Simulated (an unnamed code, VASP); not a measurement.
# SnTeS: VASP beside the unnamed code, part 2 of 2

One calculation is typed for both programs; each brings its own data sets. How far apart do they land? The cell is taken from a series of runs on this material, whose earlier steps may have relaxed, scaled, displaced or heated it; both programs get it as it stands.

VASP 6.6.1 and the unnamed code.

So far: Set-up; VASP: zone-centre phonons, PBE, pair 1.

## (3) the unnamed code: zone-centre phonons, PBE, pair 1

Level of this step: the unnamed code beside VASP: Kohn-Sham DFT, plane waves, PBE (unnamed code).

The unnamed code runs on its PAW soft_1 files.

The same cell, functional, mesh and smearing now go to the unnamed code, which takes its cutoff from its data sets.

The input, input.yaml:

```yaml
crystal:
  lattice:
    - [3.817189417, 0.0, 0.0]
    - [-1.9085947085, 3.3732479654, 0.0]
    - [0.0, 0.0, 30.0]
  atoms:
    - { symbol: Sn, position: [-0.001338366, -0.0026767321, 0.3376721917] }
    - { symbol: S, position: [0.3323315235, 0.664663047, 0.3853500248] }
    - { symbol: Te, position: [0.6690068426, 0.3380136851, 0.2736444501] }
  periodic: [true, true, false]
kpoints:
  mp_grid: { grid: [12, 12, 1] }
hamiltonian:
  xc: pbe
  pseudopotentials: { kind: paw, paw: { folder: soft_1 } }
scf:
  occupations: { method: methfessel_paxton, width: 0.2 }
output:
  eigenvalues: true
phonons:
  method: dfpt
```

Command:

```
$ dft run input.yaml --threads 8 --pin off --max-ram 16384MiB --backend cpu --events-out ev --progress --plain --runs-dir out
```

Numbers of over 12 decimals in the logs are rounded to 6 here.

The log of the run:

```text
zone centre: on kpoints.mp_grid the ground state, and the responses unless they are solved on pairs of k-points, stand on 43 of the mesh's 144 k-points, reduced under 2 symmetry operations, with k and −k counted as one. Each operation leaves every solved displacement unchanged or reverses it
Engine: dft, aarch64-unknown-linux-gnu
Pseudopotentials: kind: paw
Pseudopotential: Sn, paw, valence charge 14, recommended cutoff 420 eV (normal), soft_1/Sn.paw
Pseudopotential: S, paw, valence charge 6, recommended cutoff 420 eV (normal), soft_1/S.paw
Pseudopotential: Te, paw, valence charge 16, recommended cutoff 420 eV (normal), soft_1/Te.paw
Functional definition: PBE
  parameter kappa = 0.804
  parameter beta = 0.066725
  exchange = pbe_x(kappa = kappa, mu = beta*pi^2/3)
  correlation = pbe_c(beta = beta)
Crystal: 3 atoms, lattice volume = 386.290 Å³
Basis set: ecut = 420 eV, 7585 PW (Γ), exchange–correlation on 54×54×432 points (8 copies of the dense FFT grid, shifted against one another)
Bands: 22, of which v1, the nominal top of the filled ones, is band 18 counted from 1 (17 counted from 0)
Symmetry: 2 space group operations
k-points: 43 of 144 (time reversal used)
Non-local potential: Sn, projectors of the file, l = 0: 2, l = 1: 2, l = 2: 2, l = 3: 1
Non-local potential: S, projectors of the file, l = 0: 2, l = 1: 2, l = 2: 1
Non-local potential: Te, projectors of the file, l = 0: 2, l = 1: 2, l = 2: 2, l = 3: 1
PAW form: soft (Blöchl's): semilocal exchange-correlation on the pseudo side does not see the compensation charge
PAW one-centre angular grid: Sn, 590 points (default); XC on 64 Gauss nodes
PAW one-centre angular grid: S, 110 points (default); XC on 64 Gauss nodes
PAW one-centre angular grid: Te, 590 points (default); XC on 64 Gauss nodes
Initial density: superposition of atomic densities (neutral atoms: chi_scale 0, normalization atom)
Initial wavefunctions: pseudopotential atomic-orbital guess
Functional: x = pbe(κ = 0.804, μ = 0.219515), c = pbe(β = 0.066725)
SCF iter   1: F=—  HF=-13907.161461 eV  |F-HF|=—  |Δ(HF+E_count)|=         —  Δρ=1.37e-2  dr2=1.60e0  ethr=3.10e-3  ⟨swp⟩=14.4  Hψ=7788  notcnv=0
preconditioner: auto → LDOS  [metal: Δε(μ)=0.008 eV  Ē_g=8.859 eV  σ=0.200 eV  W_gap=0.04  n_scr=16 (ndim 8)  ℏωp=7.6 eV  f_vac=0.751  D(μ)=1.27/eV (n_scr^D=6)  β→1.0]
SCF iter   2: F=—  HF=-13906.931152 eV  |F-HF|=—  |Δ(HF+E_count)|=   2.30e-1  S|Δr|=    0.00e0  Δρ=7.75e-3  dr2=6.75e-1  ethr=3.10e-3  ⟨swp⟩=5.0  Hψ=2574  notcnv=0
SCF iter   3: F=—  HF=-13906.837393 eV  |F-HF|=—  |Δ(HF+E_count)|=   9.38e-2  S|Δr|=    0.00e0  Δρ=1.43e-3  dr2=2.00e-2  ethr=1.87e-3  ⟨swp⟩=3.0  Hψ=1757  notcnv=0
SCF iter   4: F=—  HF=-13906.835674 eV  |F-HF|=—  |Δ(HF+E_count)|=   1.72e-3  S|Δr|=    0.00e0  Δρ=3.67e-4  dr2=1.50e-3  ethr=5.56e-5  ⟨swp⟩=3.1  Hψ=1936  notcnv=0
SCF iter   5: F=—  HF=-13906.835614 eV  |F-HF|=—  |Δ(HF+E_count)|=   5.99e-5  S|Δr|=    0.00e0  Δρ=1.29e-4  dr2=7.38e-5  ethr=4.17e-6  ⟨swp⟩=2.8  Hψ=1767  notcnv=0
SCF iter   6: F=—  HF=-13906.835623 eV  |F-HF|=—  |Δ(HF+E_count)|=   8.37e-6  S|Δr|=    0.00e0  Δρ=3.25e-5  dr2=1.11e-5  ethr=2.05e-7  ⟨swp⟩=3.2  Hψ=1956  notcnv=0
SCF iter   7: F=—  HF=-13906.835630 eV  |F-HF|=—  |Δ(HF+E_count)|=   7.00e-6  S|Δr|=    0.00e0  Δρ=8.44e-6  dr2=4.92e-7  ethr=3.09e-8  ⟨swp⟩=3.0  Hψ=1516  notcnv=0
SCF iter   8: F=—  HF=-13906.835679 eV  |F-HF|=—  |Δ(HF+E_count)|=   4.89e-5  S|Δr|=    0.00e0  Δρ=2.53e-6  dr2=2.75e-8  ethr=1.37e-9  ⟨swp⟩=3.3  Hψ=2021  notcnv=0
SCF iter   9: F=—  HF=-13906.835679 eV  |F-HF|=—  |Δ(HF+E_count)|=   8.30e-8  S|Δr|=    0.00e0  Δρ=8.45e-7  dr2=3.55e-9  ethr=7.65e-11  ⟨swp⟩=3.1  Hψ=1901  notcnv=0
SCF iter  10: F=—  HF=-13906.835679 eV  |F-HF|=—  |Δ(HF+E_count)|=   2.77e-9  S|Δr|=    0.00e0  Δρ=1.96e-7  dr2=1.40e-10  ethr=9.85e-12  ⟨swp⟩=3.1  Hψ=1881  notcnv=0
SCF iter  11: F=—  HF=-13906.835679 eV  |F-HF|=—  |Δ(HF+E_count)|=   4.11e-9  S|Δr|=    0.00e0  Δρ=5.90e-8  dr2=1.41e-11  ethr=1.00e-12  ⟨swp⟩=2.9  Hψ=2032  notcnv=0
SCF iter  12: F=-13906.835679 eV  HF=-13906.835679 eV  |F-HF|=1.89e-10  |Δ(HF+E_count)|=  3.97e-10  S|Δr|=    0.00e0  Δρ=2.04e-8  dr2=9.01e-13  ethr=1.00e-12  ⟨swp⟩=14.0  Hψ=7206  notcnv=0
SCF 1 converged in 12 iterations: F = -13906.835679 eV  dr2 = 9.01e-13
  greatest PAW one-centre occupation: 0.998 electrons in one spin orbital (limit 2), on the Te atom at site 2 (counted from 0), in its partial waves of l = 2
DFPT response loops at Γ: preconditioner auto → none (partly filled bands, converged f_vac=0.757); β = 0.50; Broyden in place of MSR1
SCF converged after 12 iterations
Stability not checked: this state was not tested for a lower state beside it, because cold or Methfessel-Paxton smearing, or corrected tetrahedra, fill the levels in a way that the test cannot read (fill_not_monotonic; see scf.lower_state_search)
Free energy (F): -13906.835679 eV
Harris-Foulkes:  -13906.835679 eV  (|F-HF|=1.89e-10)
Internal energy: -13906.835050 eV  (E = F + TS)
E sigma→0 (E₀):  -13906.835522 eV
Entropy (-TS):   -0.000629 eV (-0.210 meV/atom)
Fermi energy:    -5.128263 eV
--- Per-component energies (eV) ---
  E_band       = -854.907561
  E_kinetic    = 444.041724
  E_local      = -56790.796911  (includes V_loc(G=0)·N_el)
  E_nonlocal   = 245.336370
  E_hartree    = 28120.043513
  E_xc         = -335.489698
  E_vxc        = -262.615734  (∫ρ·V_xc dr)
  E_paw        = -9650.485980  (= ΣΔE_a)
  E_vpaw       = -730.960422  (= ΣTr[D̂ρ^β])
  E_aug_tail   = 0.000388  (compensation charges beyond the density's cutoff)
  E_ewald      = 24060.515543
  E_smearing   = -0.000629  (= −TS)
  E_closure    = -0.000000  (closes the sum)
  Σ components = -13906.835679   (vs F -13906.835679, Δ=0.00e0)
--- Band table (eV; the first three rows and the last of 43) ---
  k-point 0: bands = [... 14 lower, -7.0467, -6.9917, -4.9396, -4.7477, -4.6318, -2.1547 (-2.1547°), -1.4942, -1.3702]
  k-point 1: bands = [... 14 lower, -7.1782, -7.0838, -5.5531, -4.8369, -4.2879, -1.8620 (-1.8620°), -1.5677, -1.2204]
  k-point 2: bands = [... 14 lower, -7.3182, -7.1429, -6.5579, -5.0522, -3.9712, -2.1022, -0.9618, -0.8829]
  k-point 42: bands = [... 14 lower, -9.1820, -8.2201, -7.1845, -6.4520, -4.4029, -1.5467, -0.8931, -0.3783]
  ° read free of the cell's end (the report's vacuum.weakly_bound_levels)
--- Phonons (Γ-DFPT): 9 representative perturbations + reference, on 43 of 144 k-points (Σ response iterations 38) ---
  k mesh reduced under 2 symmetry operations, with k and −k counted as one. Each operation leaves every solved displacement unchanged or reverses it
  ASR residual: 2.678e-5 → 0.000e0 eV/Å²; symmetrization residual: 1.021e-5 eV/Å²
  ASR residual per site (eV/Å²): 2.68e-5 2.38e-5 2.34e-5
  Γ frequencies (cm⁻¹): 0.00 0.00 0.00 80.87 84.58 135.99 160.73 171.17 290.27
  non-analytic LO–TO correction: not included (Born effective charges unavailable; polar crystals: no LO–TO splitting at Γ)
```

Elapsed: 1.8 min, on 8 threads of Arm Neoverse N1, shared host; peak memory 1.8 GiB.

## (4) Side by side

Known differences besides the potentials themselves: the unnamed code cuts the interaction across the vacuum, VASP repeats the sheet without a dipole correction; the data sets hold 36 valence electrons in the unnamed code (on its PAW soft_1 files) and 26 in VASP; the cutoff is 420 eV in the unnamed code and 500 eV in VASP. Total energies have different zeros and are not compared.

The two programs side by side:

| quantity | unnamed code | VASP | difference |
| --- | --- | --- | --- |
| optical mode 1 (cm⁻¹) | 80.9 | 81.4 | -0.64 % |
| optical mode 2 (cm⁻¹) | 84.6 | 84.9 | -0.34 % |
| optical mode 3 (cm⁻¹) | 136.0 | 136.4 | -0.27 % |
| optical mode 4 (cm⁻¹) | 160.7 | 159.3 | +0.88 % |
| optical mode 5 (cm⁻¹) | 171.2 | 170.0 | +0.71 % |
| optical mode 6 (cm⁻¹) | 290.3 | 290.5 | -0.07 % |

Modes are paired by rising frequency, not by their patterns, so a pair may set unlike modes beside each other; they are those without the splitting of longitudinal modes. Where the cell holds vacuum, a pressure given here is an average over it and none of the material.

## (5) VASP: zone-centre phonons, PBE, pair 2

Second derivatives magnify differences that forces hide, and they need a tight electronic threshold.

The input, INCAR:

```
SYSTEM = SnTeS
PREC = Accurate
ENCUT = 500
EDIFF = 1E-08
NELM = 120
ISMEAR = 1
SIGMA = 0.2
LREAL = .FALSE.
ALGO = Normal
GGA = PE
NBANDS = 19
LORBIT = 11
LWAVE = .FALSE.
LCHARG = .FALSE.
ISIF = 2
IBRION = 8
LASPH = .TRUE.
GGA_COMPAT = .FALSE.
NELMDL = -8
KPAR = 2
```

The input, POSCAR:

```
SnTeS
1.0
    3.8950912418      0.0000000000      0.0000000000
   -1.9475456209      3.3057830061      0.0000000000
    0.0000000000      0.0000000000     30.0000000000
Sn S Te
1 1 1
Direct
    0.0010269781      0.0020539562      0.3376697552
    0.3346192978      0.6692385956      0.3853452654
    0.6643537241      0.3287074482      0.2736516460
```

The input, KPOINTS:

```
Automatic mesh
0
Gamma
12 12 1
0 0 0
```

The projector-augmented-wave data sets are Sn_d, S and Te (PBE family, release 64).

Command:

```
$ mpirun -np 2 vasp_std
```

The log of the run:

```text
[... set-up lines as in an earlier step ...]
 entering main loop
       N       E                     dE             d eps       ncg     rms          rms(c)
DAV:   1     0.168293986044E+03    0.16829E+03   -0.10144E+04  1978   0.980E+02
DAV:   2     0.748331964133E+01   -0.16081E+03   -0.15733E+03  2187   0.213E+02
DAV:   3    -0.112797711866E+02   -0.18763E+02   -0.18664E+02  2158   0.835E+01
DAV:   4    -0.118372461089E+02   -0.55747E+00   -0.55575E+00  2322   0.170E+01
[...]
DAV:  34    -0.115282091780E+02   -0.15481E-07    0.28251E-10  1568   0.549E-05    0.190E-04
DAV:  35    -0.115282091943E+02   -0.16286E-07    0.21875E-10  1658   0.566E-05    0.909E-05
DAV:  36    -0.115282091990E+02   -0.46712E-08    0.31673E-10  1446   0.413E-05
   1 F= -.11528209E+02 E0= -.11528067E+02  d E =-.425456E-03
 Linear response reoptimize wavefunctions to high precision
DAV:   1    -0.115282092017E+02   -0.27430E-08    0.35931E-10  1615   0.272E-05
DAV:   2    -0.115282092018E+02   -0.63665E-10    0.37266E-10  1299   0.111E-05
 Linear response DOF=           9
 Linear response progress:
[...]
RMM:   9    -0.418717750251E-01   -0.31493E-06    0.67386E-08  3343   0.181E-04    0.228E-05
RMM:  10    -0.418717344840E-01    0.40541E-07    0.12450E-07  3510   0.505E-05    0.123E-05
RMM:  11    -0.418717389489E-01   -0.44648E-08   -0.39198E-08  3401   0.248E-05    0.415E-06
 first order change of Fermi-energy  -0.25932E-01
 force on displaced ion       3 direction 2 :  -0.000  -1.698  -0.037
 Linear response progress:
  Degree of freedom:   9/  9
       N       E                     dE             d eps       ncg     rms          rms(c)
RMM:   1    -0.779777204525E-01   -0.77978E-01    0.42041E-02  3737   0.102E+00
RMM:   2    -0.775052129155E-01    0.47251E-03   -0.19002E-03  3090   0.219E-01    0.917E-02
RMM:   3    -0.774309852301E-01    0.74228E-04   -0.16687E-04  3052   0.737E-02    0.638E-02
RMM:   4    -0.775505247668E-01   -0.11954E-03   -0.52359E-05  2999   0.396E-02    0.304E-02
[...]
RMM:  14    -0.775263699381E-01   -0.40490E-07    0.90644E-08  3400   0.486E-05    0.152E-05
RMM:  15    -0.775264152685E-01   -0.45330E-07    0.72408E-09  3287   0.422E-05    0.932E-06
RMM:  16    -0.775264149352E-01    0.33324E-09    0.22899E-08  3284   0.348E-05    0.859E-06
 first order change of Fermi-energy  -0.63220E+00
 force on displaced ion       3 direction 3 :   0.000  -0.037  -4.738
 Linear response finished
```

Hardware: 2 MPI ranks of Intel Xeon 6975P-C (Granite Rapids), shared host.

Parts of OUTCAR (step 5):

```text
  Total        0.3585907      0.6147363      0.0008362      0.0000000     -0.0017486      0.0000000
  in kB        1.4872924      2.5496829      0.0034684      0.0000000     -0.0072524      0.0000000
  external PRESSURE =       1.3468146 kB  Pullay stress =       0.0000000 kB

 POSITION                                       TOTAL-FORCE (eV/Angst)
 -----------------------------------------------------------------------------------
      0.00000      0.00679     10.13009        -0.000000      0.000913     -0.000943
      0.00000      2.21236     11.56036        -0.000000     -0.000990      0.006476
      1.94755      1.08664      8.20955         0.000000      0.000077     -0.005534
 -----------------------------------------------------------------------------------
    total drift:                                0.000000     -0.000513     -0.001258

[... 1 part as in an earlier step ...]

[... 1 further part left out ...]
```

## (6) the unnamed code: zone-centre phonons, PBE, pair 2

The same cell, functional, mesh and smearing now go to the unnamed code, which takes its cutoff from its data sets.

The cell is taken from a series of runs on this material, whose earlier steps may have relaxed, scaled, displaced or heated it; both programs get it as it stands.

input.yaml, the sections that differ from step 3:

```yaml
crystal:
  lattice:
    - [3.8950912418, 0.0, 0.0]
    - [-1.9475456209, 3.3057830061, 0.0]
    - [0.0, 0.0, 30.0]
  atoms:
    - { symbol: Sn, position: [0.0010269781, 0.0020539562, 0.3376697552] }
    - { symbol: S, position: [0.3346192978, 0.6692385956, 0.3853452654] }
    - { symbol: Te, position: [0.6643537241, 0.3287074482, 0.273651646] }
  periodic: [true, true, false]
# kpoints, hamiltonian, scf, output, phonons: as in step 3
```

Command:

```
$ dft run input.yaml --threads 8 --pin off --max-ram 16384MiB --backend cpu --events-out ev --progress --plain --runs-dir out
```

The log of the run:

```text
[...]
Crystal: 3 atoms, lattice volume = 386.290 Å³
Basis set: ecut = 420 eV, 7613 PW (Γ), exchange–correlation on 54×54×432 points (8 copies of the dense FFT grid, shifted against one another)
Bands: 22, of which v1, the nominal top of the filled ones, is band 18 counted from 1 (17 counted from 0)
Symmetry: 2 space group operations
k-points: 43 of 144 (time reversal used)
[...]
k-point 2: bands = [... 14 lower, -7.4355, -7.1068, -6.4936, -5.2465, -4.0054, -2.1715, -1.0102, -0.8991]
  k-point 42: bands = [... 14 lower, -9.1391, -8.2842, -7.1801, -6.4313, -4.3235, -1.5431, -0.7979, -0.2464]
  ° read free of the cell's end (the report's vacuum.weakly_bound_levels)
[...]
ASR residual: 9.495e-5 → 0.000e0 eV/Å²; symmetrization residual: 1.369e-5 eV/Å²
  ASR residual per site (eV/Å²): 6.94e-5 4.80e-5 9.50e-5
  Γ frequencies (cm⁻¹): 0.00 0.00 0.00 81.50 83.89 136.08 161.48 170.22 290.29
[...]
[key lines of the parts left out:]
SCF converged after 11 iterations
Free energy (F): -13906.835632 eV
Fermi energy:    -5.127725 eV
```

Wall time 2 min (8 threads of Arm Neoverse N1, shared host); peak memory 1.8 GiB.

## (7) Differences

What differs besides the data sets and the points named for the pairs above, as far as they apply: the data sets hold 36 valence electrons in the unnamed code (on its PAW soft_1 files) and 26 in VASP. Total energies have different zeros and are not compared.

Compared:

| quantity | unnamed code | VASP | difference |
| --- | --- | --- | --- |
| optical mode 1 (cm⁻¹) | 81.5 | 81.9 | -0.44 % |
| optical mode 2 (cm⁻¹) | 83.9 | 84.4 | -0.61 % |
| optical mode 3 (cm⁻¹) | 136.1 | 136.4 | -0.25 % |
| optical mode 4 (cm⁻¹) | 161.5 | 160.2 | +0.80 % |
| optical mode 5 (cm⁻¹) | 170.2 | 168.9 | +0.79 % |
| optical mode 6 (cm⁻¹) | 290.3 | 290.5 | -0.08 % |

Modes are paired by rising frequency, not by their patterns, so a pair may set unlike modes beside each other; they are those without the splitting of longitudinal modes. Where the cell holds vacuum, a pressure given here is an average over it and none of the material.

## (8) Results

* r.m.s. difference of the optical zone-centre modes, each program's sorted by frequency (zone-centre phonons, PBE, pair 1): 0.81 cm⁻¹
* difference in optical mode 4 (zone-centre phonons, PBE, pair 1): +0.9 %
* r.m.s. difference of the optical zone-centre modes, each program's sorted by frequency (zone-centre phonons, PBE, pair 2): 0.81 cm⁻¹
* difference in optical mode 4 (zone-centre phonons, PBE, pair 2): +0.8 %

What this shows: The r.m.s. difference of the optical zone-centre modes, each program's sorted by frequency is 0.81 cm⁻¹ (zone-centre phonons, PBE, pair 1). The data sets hold unlike numbers of valence electrons (36 in the unnamed code and 26 in VASP), so part of the differences may come from the potentials. Among the rows given in per cent, the largest difference of the zone-centre phonons, PBE, pair 1 pair is in optical mode 4, +0.9 %. Among the rows given in per cent, the largest difference of the zone-centre phonons, PBE, pair 2 pair is in optical mode 4, +0.8 %. Such differences can come from data sets, numerical settings and the points named under the comparisons, not from the functional's error against experiment.

[Lines on the potential files, build, host, timing and source positions are cut from VASP's logs without a mark.]

[Logs are printed without paths, hosts, clocks, repeated set-up lines and the standing remarks that a program may print on its own settings, such as how far it seeks lower states.]

[Hosts, paths, dates, database ids (printed as entryN), source tags and the programs' standing remarks are cut or masked in the printed files.]

[VASP runs that did not converge can be left out without a line of their own.]
